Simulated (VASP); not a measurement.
# VP2 (P-3m1) in VASP: relaxation of cell and atoms with PBEsol

Aim: the relaxation of cell and atoms of VP2 with PBEsol.

Everything below comes from runs of VASP 6.6.1. Logs are shortened: lines on timing, memory, paths and dates and some standing lists are left out, and cuts for length are marked.

## 1. The cell of the first run

It takes space group P-3m1 (No. 164, trigonal). Conventional cell: a = 3.076 Å, b = 3.076 Å, c = 4.963 Å, α = 90.00°, β = 90.00°, γ = 120.00°. V (site symmetry -3m) has 6 P at 2.17 Å within 2.9 Å. P (site symmetry 3m) has 3 V at 2.17 Å within 2.9 Å.

## 2. Relaxation of cell and atoms, PBEsol, collinear spin, ferromagnetic start

The input, INCAR:

```
SYSTEM = VP2
ALGO = Normal
EDIFF = 1E-7
EDIFFG = -0.01
ENCUT = 600
GGA = PS
IBRION = 2
ISIF = 3
ISMEAR = 0
ISPIN = 2
LASPH = .TRUE.
LCHARG = .FALSE.
LMAXMIX = 4
LORBIT = 11
LREAL = .FALSE.
LWAVE = .FALSE.
MAGMOM = 1 0 0
NELM = 150
NSW = 80
PREC = Accurate
SIGMA = 0.05
```

The input, KPOINTS:

```
k-points
0
G
  12 12 6
  0 0 0
```

The input, POSCAR:

```
VP2
1.0
    3.0762226477      0.0000000000      0.0000000000
   -1.5381113239      2.6640869606      0.0000000000
    0.0000000000      0.0000000000      4.9625855921
V P
1 2
Direct
    0.0000000000      0.0000000000      0.0000000000
    0.3333333333      0.6666666667      0.2520000000
    0.6666666667      0.3333333333      0.7480000000
```

Potentials or basis: VASP PAW PBE potentials, release 64 (V_sv, P).

Launch:

```
> cat potpaw_PBE.64/V_sv/POTCAR potpaw_PBE.64/P/POTCAR > POTCAR
> mpirun -np 1 vasp_std > vasp.out
```

OUTCAR:

```text
SYSTEM = VP2
   EDIFF = 1E-7
   EDIFFG = -0.01
   ENCUT = 600
   GGA = PS
   IBRION = 2
   ISIF = 3
   ISMEAR = 0
   ISPIN = 2
   LASPH = .TRUE.
   LORBIT = 11
   LREAL = .FALSE.
   NELM = 150
   NSW = 80
   PREC = Accurate

 ion  position               nearest neighbor table
   1  0.000  0.000  0.000-   2 2.17   3 2.17   3 2.17   2 2.17   3 2.17   2 2.17
   2  0.333  0.667  0.252-   1 2.17   1 2.17   1 2.17
   3  0.667  0.333  0.748-   1 2.17   1 2.17   1 2.17

  LATTYP: Found a hexagonal cell.
 ALAT       =     3.0762226477
 C/A-ratio  =     1.6132075472

  Lattice vectors:

 A1 = (   3.0762226477,   0.0000000000,   0.0000000000)
 A2 = (  -1.5381113239,   2.6640869606,   0.0000000000)
 A3 = (   0.0000000000,   0.0000000000,   4.9625855921)

Analysis of symmetry for initial positions (statically):
=====================================================================
 Subroutine PRICEL returns:
 Original cell was already a primitive cell.

 Routine SETGRP: Setting up the symmetry group for a
 hexagonal supercell.

 Subroutine GETGRP returns: Found 12 space group operations
 (whereof 12 operations were pure point group operations)
 out of a pool of 24 trial point group operations.

The static configuration has the point symmetry D_3d.

Analysis of symmetry for dynamics (positions and initial velocities):
=====================================================================
 Subroutine PRICEL returns:
 Original cell was already a primitive cell.

 Routine SETGRP: Setting up the symmetry group for a
 hexagonal supercell.

 Subroutine GETGRP returns: Found 12 space group operations
 (whereof 12 operations were pure point group operations)
 out of a pool of 24 trial point group operations.

The dynamic configuration has the point symmetry D_3d.

Analysis of structural, dynamic, and magnetic symmetry:
=====================================================================
 Subroutine PRICEL returns:
 Original cell was already a primitive cell.

 Routine SETGRP: Setting up the symmetry group for a
 hexagonal supercell.

 Subroutine GETGRP returns: Found 12 space group operations
 (whereof 12 operations were pure point group operations)
 out of a pool of 24 trial point group operations.

The overall configuration has the point symmetry D_3d.

 Subroutine INISYM returns: Found 12 space group operations
 (whereof 12 operations are pure point group operations),
 and found     1 'primitive' translations

----------------------------------------------------------------------------------------

                                     Primitive cell

  volume of cell :      40.6700

  direct lattice vectors                    reciprocal lattice vectors
     3.076222648  0.000000000  0.000000000     0.325074000  0.187681561  0.000000000
    -1.538111324  2.664086961  0.000000000     0.000000000  0.375363122  0.000000000
     0.000000000  0.000000000  4.962585592     0.000000000  0.000000000  0.201507859

  length of vectors
     3.076222648  3.076222648  4.962585592     0.375363122  0.375363122  0.201507859

  position of ions in fractional coordinates (direct lattice)
     0.000000000  0.000000000  0.000000000
     0.333333333  0.666666667  0.252000000
     0.666666667  0.333333333  0.748000000

  ion indices of the primitive-cell ions
   primitive index   ion index
                 1           1
                 2           2
                 3           3

----------------------------------------------------------------------------------------

 KPOINTS: k-points

Automatic generation of k-mesh.
 Grid dimensions read from file:
 generate k-points for:   12   12    6

 Generating k-lattice:

  Cartesian coordinates                     Fractional coordinates (reciprocal lattice)
     0.027089500  0.015640130  0.000000000     0.083333333  0.000000000  0.000000000
     0.000000000  0.031280260  0.000000000     0.000000000  0.083333333  0.000000000
     0.000000000  0.000000000  0.033584643     0.000000000  0.000000000  0.166666667

  Length of vectors
     0.031280260  0.031280260  0.033584643

  Shift w.r.t. Gamma in fractional coordinates (k-lattice)
     0.000000000  0.000000000  0.000000000

 Subroutine IBZKPT returns following result:
 ===========================================

 Found    100 irreducible k-points:

 Following reciprocal coordinates:
            Coordinates               Weight
  0.000000  0.000000  0.000000      1.000000
  0.083333  0.000000  0.000000      6.000000
  0.166667  0.000000  0.000000      6.000000
  0.250000  0.000000  0.000000      6.000000
  0.333333  0.000000  0.000000      6.000000
  0.416667  0.000000  0.000000      6.000000
[... 16 lines left out ...]
  0.166667  0.000000  0.166667      6.000000
  0.000000  0.166667  0.166667      6.000000
 [... further k-points ...]
   k-points           NKPTS =    100   k-points in BZ     NKDIM =    100   number of bands    NBANDS=     16
   number of dos      NEDOS =    301   number of ions     NIONS =      3
   total plane-waves  NPLWV =  31360
   dimension x,y,z NGX =    28 NGY =   28 NGZ =   40
   dimension x,y,z NGXF=    56 NGYF=   56 NGZF=   80
   ions per type =               1   2
   NGX,Y,Z   is equivalent  to a cutoff of  15.13, 15.13, 13.40 a.u.
   NGXF,Y,Z  is equivalent  to a cutoff of  30.26, 30.26, 26.80 a.u.
 SYSTEM =  VP2
   PREC   = accura    normal or accurate (medium, high low for compatibility)
   ISTART =      0    job   : 0-new  1-cont  2-samecut
   ICHARG =      2    charge: 1-file 2-atom 10-const
   ISPIN  =      2    spin polarized calculation?
   LNONCOLLINEAR =      F non collinear calculations
   LSORBIT =      F    spin-orbit coupling
   LASPH  =      T    aspherical Exc in radial PAW
   ENCUT  =  600.0 eV  44.10 Ry    6.64 a.u.   6.14  6.14  9.91*2*pi/ulx,y,z
   NELM   =    150;   NELMIN=  2; NELMDL= -5     # of ELM steps
   EDIFF  = 0.1E-06   stopping-criterion for ELM
   LREAL  =      F    real-space projection
   EDIFFG = -.1E-01   stopping-criterion for IOM
   NSW    =     80    number of steps for IOM
   IBRION =      2    ionic relax: 0-MD 1-quasi-New 2-CG
   NFREE  =      1    steps in history (QN), initial steepest desc. (CG)
   ISIF   =      3    stress and relaxation
   ISYM   =      2    0-nonsym 1-usesym 2-fastsym
   POTIM  = 0.5000    time-step for ionic-motion
   TEBEG  =    0.0;   TEEND  =   0.0 temperature during run
   PSTRESS=    0.0 pullay stress
   NELECT =      23.0000    total number of electrons
   NUPDOWN=      -1.0000    fix difference up-down
   EMIN   =  10.00;   EMAX   =-10.00  energy-range for DOS
   EFERMI =   0.00;   METHOD = LEGACY
   ISMEAR =     0;   SIGMA  =   0.05  broadening in eV -4-tet -1-fermi 0-gaus
   EFERMI_NEDOS =   21; number of points for ismear=-14 and -15
   IALGO  =     38    algorithm
   IMIX   =      4    mixing-type and parameters
     AMIX     =   0.40;   BMIX     =  1.00
     AMIX_MAG =   1.60;   BMIX_MAG =  1.00
  volume/ion in A,a.u.               =      13.56        91.48
  Fermi-wavevector in a.u.,A,eV,Ry     =   1.353815  2.558340 24.936970  1.832816
  Thomas-Fermi vector in A             =   2.481039
   LORBIT       =     11    0 simple, 1 ext, 2 COOP (PROOUT), +10 PAW based schemes
   GGA     = PS    functional components
   LHFCALC =     F    Hartree Fock is set to
   AEXX    =    0.0000 exact exchange contribution
   IVDW    =     0    specifies the selected vdW correction
   LEPSILON=     F    determine dielectric tensor
   LRPA    =     F    only Hartree local field effects (RPA)
 conjugate gradient relaxation of ions
 spin polarized calculation
 Gauss-broadening in eV      SIGMA  =   0.05
  energy-cutoff  :      600.00
  volume of cell :       40.67
 maximum number of plane-waves:      1387
 NGX is ok and might be reduce to    28
   NGX = 13   NGY = 13   NGZ = 19

--------------------------------------- Ionic step        1  -------------------------------------------

 number of electron      23.0000002 magnetization      -0.0001052

 number of electron      23.0000002 magnetization       0.0000218

 Free energy of the ion-electron system (eV)
  ---------------------------------------------------
  ext. energy  EPLUGINS =         0.00000000
  ---------------------------------------------------
  free energy    TOTEN  =       -20.67364717 eV

  energy without entropy =      -20.67099926  energy(sigma->0) =      -20.67232322

------------------------ aborting loop because EDIFF is reached ----------------------------------------

  FORCE on cell =-STRESS in cart. coord.  units (eV):
  Direction    XX          YY          ZZ          XY          YZ          ZX
  --------------------------------------------------------------------------------------
  -------------------------------------------------------------------------------------
  Total        7.5126242      7.5126242      9.8464257     -0.0000000     -0.0000000      0.0000000
  in kB      295.9566311    295.9566311    387.8957485     -0.0000000     -0.0000000      0.0000000
  external PRESSURE =     326.6030036 kB  Pullay stress =       0.0000000 kB
[... 96 lines left out ...]
  FREE ENERGIE OF THE ION-ELECTRON SYSTEM (eV)
  ---------------------------------------------------
  free  energy   TOTEN  =       -21.7845758503 eV

  energy  without entropy=      -21.7822265224  energy(sigma->0) =      -21.78340119

 E-fermi :   9.2136     XC(G=0): -11.9261

 val. band max:        9.1851546093   @ k =   0.1667   0.1667   0.1667
 cond. band min:       9.2262843412   @ k =   0.0833   0.0833   0.1667
 fundamental gap:      0.0411297319
 Fermi energy:         9.2136305662

 spin component 1

 k-point     1 :       0.0000    0.0000    0.0000
  band No.  band energies     occupation
      1     -54.4764      1.00000
      2     -28.4301      1.00000
      3     -28.3718      1.00000
      4     -28.3718      1.00000
      5      -4.8776      1.00000
      6      -1.2696      1.00000
[... 433 lines left out ...]
      3     -28.4181      1.00000
      4     -28.3869      1.00000
      5      -4.2134      1.00000
      6      -1.2517      1.00000
[... 8 lines left out ...]
     15      12.5198      0.00000
     16      13.8240      0.00000

 [... further k-points ...]

 spin component 2

 k-point     1 :       0.0000    0.0000    0.0000
  band No.  band energies     occupation
      1     -54.4764      1.00000
      2     -28.4301      1.00000
      3     -28.3718      1.00000
      4     -28.3718      1.00000
      5      -4.8776      1.00000
      6      -1.2696      1.00000
[... 433 lines left out ...]
      3     -28.4181      1.00000
      4     -28.3869      1.00000
      5      -4.2134      1.00000
      6      -1.2517      1.00000
[... 8 lines left out ...]
     15      12.5198      0.00000
     16      13.8240      0.00000

 [... further k-points ...]

[... ionic steps 4 to 14 ...]

--------------------------------------- Ionic step       15  -------------------------------------------

 number of electron      23.0000001 magnetization      -0.0000003

 number of electron      23.0000001 magnetization       0.0000000
[... 75 lines left out ...]
 number of electron      22.9999998 magnetization      -0.0000000

 number of electron      22.9999998 magnetization       0.0000000

 Free energy of the ion-electron system (eV)
  ---------------------------------------------------
  ext. energy  EPLUGINS =         0.00000000
  ---------------------------------------------------
  free energy    TOTEN  =       -22.45177875 eV

  energy without entropy =      -22.44989390  energy(sigma->0) =      -22.45083633

 E-fermi :  10.3975     XC(G=0): -12.3436

 val. band max:       10.3723643691   @ k =   0.1667   0.0000   0.0000
 cond. band min:      10.4001568173   @ k =   0.4167   0.0833   0.3333
 fundamental gap:      0.0277924482
 Fermi energy:        10.3975058613

 spin component 1

 k-point     1 :       0.0000    0.0000    0.0000
  band No.  band energies     occupation
      1     -53.1743      1.00000
      2     -27.1491      1.00000
      3     -27.0600      1.00000
      4     -27.0600      1.00000
      5      -4.7594      1.00000
      6       0.1968      1.00000
[... 433 lines left out ...]
      3     -27.1343      1.00000
      4     -27.0773      1.00000
      5      -4.0810      1.00000
      6       0.1091      1.00000
[... 8 lines left out ...]
     15      14.7213      0.00000
     16      15.3023      0.00000

 [... further k-points ...]

 spin component 2

 k-point     1 :       0.0000    0.0000    0.0000
  band No.  band energies     occupation
      1     -53.1743      1.00000
      2     -27.1491      1.00000
      3     -27.0600      1.00000
      4     -27.0600      1.00000
      5      -4.7594      1.00000
      6       0.1968      1.00000
[... 433 lines left out ...]
      3     -27.1343      1.00000
      4     -27.0773      1.00000
      5      -4.0810      1.00000
      6       0.1091      1.00000
[... 8 lines left out ...]
     15      14.7213      0.00000
     16      15.3023      0.00000

 [... further k-points ...]

------------------------ aborting loop because EDIFF is reached ----------------------------------------

  FORCE on cell =-STRESS in cart. coord.  units (eV):
  Direction    XX          YY          ZZ          XY          YZ          ZX
  --------------------------------------------------------------------------------------
  -------------------------------------------------------------------------------------
  Total        0.0023627      0.0023627     -0.0216580     -0.0000000      0.0000000     -0.0000000
  in kB        0.0965445      0.0965445     -0.8850037     -0.0000000      0.0000000     -0.0000000
  external PRESSURE =      -0.2306383 kB  Pullay stress =       0.0000000 kB
[... 18 lines left out ...]
  FREE ENERGIE OF THE ION-ELECTRON SYSTEM (eV)
  ---------------------------------------------------
  free  energy   TOTEN  =       -22.4517787473 eV

  energy  without entropy=      -22.4498939041  energy(sigma->0) =      -22.45083633

 reached required accuracy - stopping structural energy minimisation

 total charge

# of ion       s       p       d       tot
------------------------------------------
    1        2.261   6.262   3.274  11.798
    2        1.066   1.363   0.000   2.429
    3        1.066   1.363   0.000   2.429
--------------------------------------------------
tot          4.394   8.988   3.274  16.656

 magnetization (x)

# of ion       s       p       d       tot
------------------------------------------
    1       -0.000  -0.000  -0.000  -0.000
    2        0.000   0.000   0.000   0.000
    3        0.000   0.000   0.000   0.000
--------------------------------------------------
tot          0.000   0.000  -0.000   0.000
```

It took 16 min on 1 thread of Intel Xeon 6975P-C (Granite Rapids), shared host; peak memory 0.32 GiB.

What came out:

```
Free energy                                           : -22.4518 eV
Relaxed volume                                        : 13.07 Å³/atom
Relaxed cell                                          : a = 2.958 Å, b = 2.958 Å, c = 5.173 Å, α = 90.00°, β = 90.00°, γ = 120.00°
Space group after relaxing (to 0.1 Å)                 : P-3m1 (No. 164)
Energy gained by relaxing                             : 592.7 meV/atom
Ionic steps                                           : 17
Pressure after relaxing                               : 0.0 GPa
Largest force after relaxing                          : 0.004 eV/Å
Net moment                                            : 0.00 μB per cell
Valence electrons inside the program's atomic spheres : V 11.80; P 2.43
```

Forces on the atoms (eV/Å):
```
V    0.000  0.000  0.000
P    0.000  0.000  0.004
P    0.000  0.000 -0.004
```

Step by step:
| step | energy change (eV) | largest force (eV/Å) | pressure (GPa) | volume (Å³) |
| --- | --- | --- | --- | --- |
| 1 | 0.0000 | 4.7412 | 32.66 | 40.67 |
| 2 | 0.2962 | 1.4692 | -25.35 | 59.18 |
| 3 | -1.1109 | 0.9455 | -7.87 | 48.07 |
| 4 | -1.1184 | 1.1545 | -6.03 | 47.50 |
| 5 | -1.1187 | 1.2240 | -5.42 | 47.32 |
| 6 | -1.4278 | 0.9005 | -6.65 | 45.24 |
| 7 | -1.3618 | 0.9670 | -3.27 | 38.99 |
| 8 | -1.6488 | 0.0469 | -7.59 | 42.65 |
| 9 | -1.6620 | 0.9992 | 11.55 | 37.46 |
| 10 | -1.7257 | 0.5500 | 1.29 | 39.81 |
| 11 | -1.7631 | 0.3741 | 1.27 | 39.36 |
| 12 | -1.7549 | 0.0496 | 3.05 | 38.51 |
| 13 | -1.7736 | 0.2392 | 1.72 | 39.02 |
| 14 | -1.7738 | 0.2028 | 1.86 | 38.96 |
| 15 | -1.7685 | 0.2341 | -3.32 | 39.87 |
| 16 | -1.7779 | 0.0194 | -0.28 | 39.31 |
| 17 | -1.7781 | 0.0041 | -0.02 | 39.21 |

Final structure:
```
CELL_PARAMETERS angstrom
2.95838 0.00000 0.00000
-1.47919 2.56203 0.00000
0.00000 0.00000 5.17303
ATOMIC_POSITIONS crystal
V 0.00000 0.00000 0.00000
P 0.33333 0.66667 0.31874
P 0.66667 0.33333 0.68126
```

Caveat: the moments typed at the start vanished in this run; the PAW data sets were made with another functional, which shifts forces and pressure a little.
